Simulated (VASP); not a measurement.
The cell holds one Li (bcc) (211) slab, with vacuum along c, ions free to move until forces fall under 0.03 eV/Å, no reconstruction beyond this cell, dipole correction on.

Input:

```yaml
crystal:
  lattice:
    - [2.96969, 0.00000, 0.00000]
    - [0.00000, 4.84948, 0.00000]
    - [0.00000, 0.00000, 24.53774]
  atoms:
    - { symbol: Li, position: [0.45335, 0.50000, 0.33126] }
    - { symbol: Li, position: [0.89289, 0.00000, 0.38361] }
    - { symbol: Li, position: [0.16080, 0.50000, 0.44168] }
    - { symbol: Li, position: [0.50000, 0.00000, 0.50000] }
    - { symbol: Li, position: [0.83920, 0.50000, 0.55832] }
    - { symbol: Li, position: [0.10711, 0.00000, 0.61639] }
    - { symbol: Li, position: [0.54665, 0.50000, 0.66874] }
```

All values below come from PBE GGA, VASP's PBE PAW potentials (set 64) (plane waves; VASP 6.6.1). Settings: 450 eV cut-off, 9×6×1 Γ-centred mesh, first-order Methfessel-Paxton smearing of 0.10 eV, potentials Li_sv.

Slab and bulk use different k-meshes, so the surface energy is good to a few per cent at best.

Problem. Predict its surface energy, work function, band gap (on the k-mesh).

Solution. 
The surface energy is 0.53 J/m², the work function is 3.04 eV and the band gap (on the k-mesh) comes out as none (metal, semimetal or under 0.01 eV).

The cell is a thin slab with vacuum, built from Li (bcc): (211) face.
